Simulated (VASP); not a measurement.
# Si (a cell with a defect) in VASP: single point with PBE+D3(BJ)

Aim: the single point of Si (a cell with a defect) with PBE+D3(BJ).

All numbers are computed with VASP 6.6.1; they aren't measurements. Logs are shortened: lines on timing, memory, paths and dates and some standing lists are left out, and cuts for length are marked.

### 1 The cell of the first run

The cell holds a defect, 17 atoms: a = 7.679 Å, b = 7.679 Å, c = 7.679 Å, α = 60.00°, β = 60.00°, γ = 60.00°.

### 2 Single point, PBE+D3(BJ)

Contents of INCAR:

```
SYSTEM = Si
PREC = Accurate
ENCUT = 400
EDIFF = 1E-6
ISMEAR = 0
SIGMA = 0.05
LREAL = .FALSE.
LASPH = .TRUE.
NELM = 120
ALGO = Normal
ISIF = 2
LWAVE = .FALSE.
LCHARG = .FALSE.
GGA = PE
IVDW = 12
NBANDS = 48
GGA_COMPAT = .FALSE.
```

Contents of KPOINTS:

```
regular mesh
0
G
  2 2 2
  0 0 0
```

Contents of POSCAR:

```
Si
1.0
    0.0000000000      5.4300000000      5.4300000000
    5.4300000000      0.0000000000      5.4300000000
    5.4300000000      5.4300000000      0.0000000000
Si
17
Direct
   -0.0096307551     -0.0021458564     -0.0015891344
    0.0669012891      0.1441563536      0.1447285451
   -0.0096236648     -0.0021579190      0.5138833333
    0.1350129834      0.1111822284      0.6271593923
   -0.0096296501      0.5133149171     -0.0015924494
    0.1350079190      0.6266014733      0.1117383057
    0.0582879374      0.4803608656      0.4809190608
    0.1350158379      0.6265869245      0.6271515654
    0.4451705341      0.0181709024      0.0186449355
    0.6185648250      0.1153018416      0.1157650092
    0.5067972376     -0.0257615101      0.5098044199
    0.6185775322      0.1152948435      0.6510033149
    0.5067883057      0.5093367403     -0.0252901473
    0.6185755064      0.6505285451      0.1157648250
    0.5067900552      0.5093300184      0.5098029466
    0.6800635359      0.6065406998      0.6070145488
    0.5629149171      0.3122633517      0.3127322284
```

Potentials or basis: VASP PAW PBE potentials, release 64 (Si).

Command:

```bash
$ cat potpaw_PBE.64/Si/POTCAR > POTCAR
$ mpirun -np 1 vasp_std > vasp.out
```

OUTCAR:

```text
SYSTEM = Si
   PREC = Accurate
   ENCUT = 400
   EDIFF = 1E-6
   ISMEAR = 0
   LREAL = .FALSE.
   LASPH = .TRUE.
   NELM = 120
   ISIF = 2
   GGA = PE
   IVDW = 12
 IVDW          = 12

 ion  position               nearest neighbor table
   1  0.990  0.998  0.998-   4 2.33   6 2.33  10 2.33   2 2.34
   2  0.067  0.144  0.145-   1 2.34   3 2.34   5 2.34   9 2.37
   3  0.990  0.998  0.514-   4 2.33   8 2.33  12 2.33   2 2.34
   4  0.135  0.111  0.627-   1 2.33   3 2.33  11 2.33   7 2.34
   5  0.990  0.513  0.998-   6 2.33   8 2.33  14 2.33   2 2.34
   6  0.135  0.627  0.112-   1 2.33   5 2.33  13 2.33   7 2.34
   7  0.058  0.480  0.481-   4 2.34   6 2.34   8 2.34  16 2.37
   8  0.135  0.627  0.627-   3 2.33   5 2.33  15 2.33   7 2.34
   9  0.445  0.018  0.019-  12 2.33  14 2.33  10 2.33   2 2.37
  10  0.619  0.115  0.116-   9 2.33   1 2.33  17 2.40  13 2.47  11 2.47
  11  0.507  0.974  0.510-  16 2.33   4 2.33  17 2.40  12 2.47  10 2.47
  12  0.619  0.115  0.651-   9 2.33   3 2.33  17 2.40  15 2.47  11 2.47
  13  0.507  0.509  0.975-  16 2.33   6 2.33  17 2.40  14 2.47  10 2.47
  14  0.619  0.651  0.116-   9 2.33   5 2.33  17 2.40  13 2.47  15 2.47
  15  0.507  0.509  0.510-  16 2.33   8 2.33  17 2.40  12 2.47  14 2.47
  16  0.680  0.607  0.607-  13 2.33  15 2.33  11 2.33   7 2.37
  17  0.563  0.312  0.313-  15 2.40  11 2.40  13 2.40  14 2.40  12 2.40  10 2.40

  LATTYP: Found a face centered cubic cell.
 ALAT       =    10.8600000000

  Lattice vectors:

 A1 = (   0.0000000000,   5.4300000000,   5.4300000000)
 A2 = (   5.4300000000,   0.0000000000,   5.4300000000)
 A3 = (   5.4300000000,   5.4300000000,   0.0000000000)

Analysis of symmetry for initial positions (statically):
=====================================================================
 Subroutine PRICEL returns:
 Original cell was already a primitive cell.

 Routine SETGRP: Setting up the symmetry group for a
 face centered cubic supercell.

 Subroutine GETGRP returns: Found  1 space group operations
 (whereof  1 operations were pure point group operations)
 out of a pool of 48 trial point group operations.

The static configuration has the point symmetry C_1 .

Analysis of symmetry for dynamics (positions and initial velocities):
=====================================================================
 Subroutine PRICEL returns:
 Original cell was already a primitive cell.

 Routine SETGRP: Setting up the symmetry group for a
 face centered cubic supercell.

 Subroutine GETGRP returns: Found  1 space group operations
 (whereof  1 operations were pure point group operations)
 out of a pool of 48 trial point group operations.

The dynamic configuration has the point symmetry C_1 .

 Subroutine INISYM returns: Found  1 space group operations
 (whereof  1 operations are pure point group operations),
 and found     1 'primitive' translations

----------------------------------------------------------------------------------------

                                     Primitive cell

  volume of cell :     320.2060

  direct lattice vectors                    reciprocal lattice vectors
     0.000000000  5.430000000  5.430000000    -0.092081031  0.092081031  0.092081031
     5.430000000  0.000000000  5.430000000     0.092081031 -0.092081031  0.092081031
     5.430000000  5.430000000  0.000000000     0.092081031  0.092081031 -0.092081031

  length of vectors
     7.679179644  7.679179644  7.679179644     0.159489025  0.159489025  0.159489025

  position of ions in fractional coordinates (direct lattice)
     0.990369245  0.997854144  0.998410866
     0.066901289  0.144156354  0.144728545
     0.990376335  0.997842081  0.513883333
     0.135012983  0.111182228  0.627159392
     0.990370350  0.513314917  0.998407551
     0.135007919  0.626601473  0.111738306
[... 9 lines left out ...]
     0.680063536  0.606540700  0.607014549
     0.562914917  0.312263352  0.312732228

  ion indices of the primitive-cell ions
   primitive index   ion index
                 1           1
                 2           2
                 3           3
                 4           4
                 5           5
                 6           6
[... 9 lines left out ...]
                16          16
                17          17

----------------------------------------------------------------------------------------

 KPOINTS: regular mesh

Automatic generation of k-mesh.
 Grid dimensions read from file:
 generate k-points for:    2    2    2

 Generating k-lattice:

  Cartesian coordinates                     Fractional coordinates (reciprocal lattice)
    -0.046040516  0.046040516  0.046040516     0.500000000  0.000000000  0.000000000
     0.046040516 -0.046040516  0.046040516     0.000000000  0.500000000  0.000000000
     0.046040516  0.046040516 -0.046040516     0.000000000  0.000000000  0.500000000

  Length of vectors
     0.079744512  0.079744512  0.079744512

  Shift w.r.t. Gamma in fractional coordinates (k-lattice)
     0.000000000  0.000000000  0.000000000

 Subroutine IBZKPT returns following result:
 ===========================================

 Found      8 irreducible k-points:

 Following reciprocal coordinates:
            Coordinates               Weight
  0.000000  0.000000  0.000000      1.000000
  0.500000  0.000000  0.000000      1.000000
  0.000000  0.500000  0.000000      1.000000
  0.000000  0.000000  0.500000      1.000000
  0.500000  0.500000  0.500000      1.000000
  0.500000  0.500000  0.000000      1.000000
  0.000000  0.500000  0.500000      1.000000
  0.500000  0.000000  0.500000      1.000000
   k-points           NKPTS =      8   k-points in BZ     NKDIM =      8   number of bands    NBANDS=     48
   number of dos      NEDOS =    301   number of ions     NIONS =     17
   total plane-waves  NPLWV = 125000
   dimension x,y,z NGX =    50 NGY =   50 NGZ =   50
   dimension x,y,z NGXF=   100 NGYF=  100 NGZF=  100
   ions per type =              17
   NGX,Y,Z   is equivalent  to a cutoff of  10.82, 10.82, 10.82 a.u.
   NGXF,Y,Z  is equivalent  to a cutoff of  21.65, 21.65, 21.65 a.u.
 SYSTEM =  Si
   PREC   = accura    normal or accurate (medium, high low for compatibility)
   ISTART =      0    job   : 0-new  1-cont  2-samecut
   ICHARG =      2    charge: 1-file 2-atom 10-const
   ISPIN  =      1    spin polarized calculation?
   LNONCOLLINEAR =      F non collinear calculations
   LSORBIT =      F    spin-orbit coupling
   LASPH  =      T    aspherical Exc in radial PAW
   ENCUT  =  400.0 eV  29.40 Ry    5.42 a.u.  12.52 12.52 12.52*2*pi/ulx,y,z
   NELM   =    120;   NELMIN=  2; NELMDL= -5     # of ELM steps
   EDIFF  = 0.1E-05   stopping-criterion for ELM
   LREAL  =      F    real-space projection
   EDIFFG = 0.1E-04   stopping-criterion for IOM
   NSW    =      0    number of steps for IOM
   IBRION =     -1    ionic relax: 0-MD 1-quasi-New 2-CG
   NFREE  =      0    steps in history (QN), initial steepest desc. (CG)
   ISIF   =      2    stress and relaxation
   ISYM   =      2    0-nonsym 1-usesym 2-fastsym
   POTIM  = 0.5000    time-step for ionic-motion
   TEBEG  =    0.0;   TEEND  =   0.0 temperature during run
   PSTRESS=    0.0 pullay stress
   NELECT =      68.0000    total number of electrons
   NUPDOWN=      -1.0000    fix difference up-down
   EMIN   =  10.00;   EMAX   =-10.00  energy-range for DOS
   EFERMI =   0.00;   METHOD = LEGACY
   ISMEAR =     0;   SIGMA  =   0.05  broadening in eV -4-tet -1-fermi 0-gaus
   EFERMI_NEDOS =   21; number of points for ismear=-14 and -15
   IALGO  =     38    algorithm
   IMIX   =      4    mixing-type and parameters
     AMIX     =   0.40;   BMIX     =  1.00
     AMIX_MAG =   1.60;   BMIX_MAG =  1.00
  volume/ion in A,a.u.               =      18.84       127.11
  Fermi-wavevector in a.u.,A,eV,Ry     =   0.976715  1.845724 12.979587  0.953973
  Thomas-Fermi vector in A             =   2.107356
   LORBIT       =      0    0 simple, 1 ext, 2 COOP (PROOUT), +10 PAW based schemes
   GGA     = PE    functional components
   LHFCALC =     F    Hartree Fock is set to
   AEXX    =    0.0000 exact exchange contribution
   IVDW    =    12    specifies the selected vdW correction
   LEPSILON=     F    determine dielectric tensor
   LRPA    =     F    only Hartree local field effects (RPA)
 non-spin polarized calculation
 Gauss-broadening in eV      SIGMA  =   0.05
  energy-cutoff  :      400.00
  volume of cell :      320.21
 maximum number of plane-waves:      5817
   NGX = 25   NGY = 25   NGZ = 25

 number of electron      68.0000000 magnetization

 Free energy of the ion-electron system (eV)
  ---------------------------------------------------
  ext. energy  EPLUGINS =         0.00000000
  ---------------------------------------------------
  free energy    TOTEN  =       -87.67455541 eV

  energy without entropy =      -87.66705363  energy(sigma->0) =      -87.67080452

 E-fermi :   6.7066     XC(G=0):  -9.6923

 val. band max:        6.6903398894   @ k =   0.5000   0.0000   0.0000
 cond. band min:       6.7414759765   @ k =   0.0000   0.0000   0.0000
 fundamental gap:      0.0511360871
 Fermi energy:         6.7065706697

 k-point     1 :       0.0000    0.0000    0.0000
  band No.  band energies     occupation
      1      -6.2150      2.00000
      2      -3.8812      2.00000
      3      -3.6324      2.00000
      4      -3.6324      2.00000
      5      -3.3788      2.00000
      6      -2.5260      2.00000
[... 38 lines left out ...]
     45       8.7475      0.00000
     46       8.8326      0.00000

 k-point     2 :       0.5000    0.0000    0.0000
  band No.  band energies     occupation
      1      -5.8169      2.00000
      2      -4.8679      2.00000
      3      -3.4064      2.00000
      4      -3.4063      2.00000
      5      -3.3493      2.00000
      6      -2.9943      2.00000
[... 38 lines left out ...]
     45       9.8166      0.00000
     46      10.1922      0.00000

 k-point     3 :       0.0000    0.5000    0.0000
  band No.  band energies     occupation
      1      -5.7370      2.00000
      2      -5.0006      2.00000
      3      -3.5939      2.00000
      4      -3.4403      2.00000
      5      -3.1844      2.00000
      6      -3.0204      2.00000
[... 38 lines left out ...]
     45       9.5145      0.00000
     46      10.1265      0.00000

 k-point     4 :       0.0000    0.0000    0.5000
  band No.  band energies     occupation
      1      -5.7370      2.00000
      2      -5.0006      2.00000
      3      -3.5939      2.00000
      4      -3.4402      2.00000
      5      -3.1844      2.00000
      6      -3.0204      2.00000
[... 38 lines left out ...]
     45       9.5145      0.00000
     46      10.1266      0.00000

 k-point     5 :       0.5000    0.5000    0.5000
  band No.  band energies     occupation
      1      -5.7370      2.00000
      2      -5.0006      2.00000
      3      -3.5939      2.00000
      4      -3.4403      2.00000
      5      -3.1844      2.00000
      6      -3.0204      2.00000
[... 38 lines left out ...]
     45       9.5144      0.00000
     46      10.1267      0.00000

 k-point     6 :       0.5000    0.5000    0.0000
  band No.  band energies     occupation
      1      -5.6079      2.00000
      2      -4.7014      2.00000
      3      -4.0677      2.00000
      4      -3.8799      2.00000
      5      -3.7904      2.00000
      6      -3.6103      2.00000
[... 38 lines left out ...]
     45      10.4142      0.00000
     46      10.4200      0.00000

 k-point     7 :       0.0000    0.5000    0.5000
  band No.  band energies     occupation
      1      -5.6079      2.00000
      2      -4.7014      2.00000
      3      -4.0677      2.00000
      4      -3.8799      2.00000
      5      -3.7904      2.00000
      6      -3.6103      2.00000
[... 38 lines left out ...]
     45      10.4142      0.00000
     46      10.4200      0.00000

 k-point     8 :       0.5000    0.0000    0.5000
  band No.  band energies     occupation
      1      -5.6079      2.00000
      2      -4.7014      2.00000
      3      -4.0677      2.00000
      4      -3.8799      2.00000
      5      -3.7904      2.00000
      6      -3.6103      2.00000
[... 38 lines left out ...]
     45      10.4142      0.00000
     46      10.4200      0.00000
 [bands above 46 left out]

------------------------ aborting loop because EDIFF is reached ----------------------------------------

 Edisp (eV)   -5.64830

 E8    (eV) :    -2.3370

  FORCE on cell =-STRESS in cart. coord.  units (eV):
  Direction    XX          YY          ZZ          XY          YZ          ZX
  --------------------------------------------------------------------------------------
  -------------------------------------------------------------------------------------
  Total       3.54024     3.53968     3.54016     0.83648    -0.83648     0.83658
  in kB      17.71390    17.71109    17.71347     4.18539    -4.18542     4.18588
  external pressure =       17.71 kB  Pullay stress =        0.00 kB

 VOLUME and BASIS-vectors are now :
 -----------------------------------------------------------------------------
  energy-cutoff  :      400.00
  volume of cell :      320.21
      direct lattice vectors                 reciprocal lattice vectors
     0.000000000  5.430000000  5.430000000    -0.092081031  0.092081031  0.092081031
     5.430000000  0.000000000  5.430000000     0.092081031 -0.092081031  0.092081031
     5.430000000  5.430000000  0.000000000     0.092081031  0.092081031 -0.092081031

 POSITION                                       TOTAL-FORCE (eV/Angst)
 -----------------------------------------------------------------------------------
     10.83972     10.79908     10.79605         0.001948     -0.000301     -0.000186
      1.56864      1.14915      1.14604         0.000552      0.000333      0.001170
      8.20867      8.16813     10.79603         0.000292     -0.001623      0.000059
      4.00920      4.13860      1.33684         0.000494     -0.000309      0.002048
      8.20865     10.79906      8.16501         0.000161      0.000076     -0.001246
      4.00918      1.33983      4.13554         0.000662      0.001797     -0.000322
[... 9 lines left out ...]
      6.58960      6.98883      6.98626         0.003526     -0.003862     -0.004028
      3.39373      4.75476      4.75222        -0.001076      0.000003     -0.000667
 -----------------------------------------------------------------------------------
    total drift:                               -0.000026      0.000023      0.000026

  FREE ENERGIE OF THE ION-ELECTRON SYSTEM (eV)
  ---------------------------------------------------
  free  energy   TOTEN  =       -93.3228537898 eV

  energy  without entropy=      -93.3153520143  energy(sigma->0) =      -93.31910290
```

Run time: 94 s. Hardware: 1 thread of AMD EPYC 9R45 (Zen 5), shared host; peak memory 0.31 GiB.

What came out:

```
Free energy                : -93.3229 eV
Pressure                   : 1.8 GPa
Largest force              : 0.007 eV/Å
Band gap on the k mesh     : 0.05 eV
Dispersion energy per atom : -0.332 eV
```

Forces on the atoms (eV/Å):
```
Si   0.002  0.000  0.000
Si   0.001  0.000  0.001
Si   0.000 -0.002  0.000
Si   0.000  0.000  0.002
Si   0.000  0.000 -0.001
Si   0.001  0.002  0.000
Si   0.002  0.000  0.000
Si  -0.001 -0.001 -0.001
Si  -0.003  0.003  0.003
Si   0.004  0.002  0.001
Si   0.000 -0.001  0.004
Si  -0.002 -0.004  0.001
Si   0.000  0.004 -0.001
Si  -0.002  0.001 -0.004
Si  -0.004  0.000  0.000
Si   0.004 -0.004 -0.004
Si  -0.001  0.000 -0.001
```

Stress tensor (GPa, compression positive):
```
 1.77  0.42  0.42
 0.42  1.77 -0.42
 0.42 -0.42  1.77
```

Levels at points of the mesh, in eV from the valence-band top:
| k point | band 31 | band 32 | band 33 | band 34 | band 35 | band 36 | band 37 | band 38 |
| --- | --- | --- | --- | --- | --- | --- | --- | --- |
| (0.00, 0.00, 0.00) | -1.28 | -0.61 | -0.61 | -0.43 | 0.05 | 0.05 | 0.36 | 0.36 |
| (0.50, 0.00, 0.00) | -1.34 | -1.20 | -1.20 | 0.00 | 0.50 | 0.50 | 1.30 | 1.30 |
| (0.00, 0.50, 0.00) | -1.32 | -1.28 | -0.77 | -0.26 | 0.35 | 0.70 | 1.02 | 1.20 |
| (0.00, 0.00, 0.50) | -1.32 | -1.28 | -0.77 | -0.26 | 0.35 | 0.70 | 1.02 | 1.20 |
| (0.50, 0.50, 0.50) | -1.32 | -1.28 | -0.77 | -0.26 | 0.35 | 0.70 | 1.02 | 1.20 |
| (0.50, 0.50, 0.00) | -1.79 | -1.64 | -0.34 | -0.20 | 0.58 | 1.52 | 1.56 | 1.70 |
| (0.00, 0.50, 0.50) | -1.79 | -1.64 | -0.34 | -0.20 | 0.58 | 1.52 | 1.56 | 1.70 |
| (0.50, 0.00, 0.50) | -1.79 | -1.64 | -0.34 | -0.20 | 0.58 | 1.52 | 1.56 | 1.70 |

Caveat: the k points lie up to 0.50 Å⁻¹ apart.
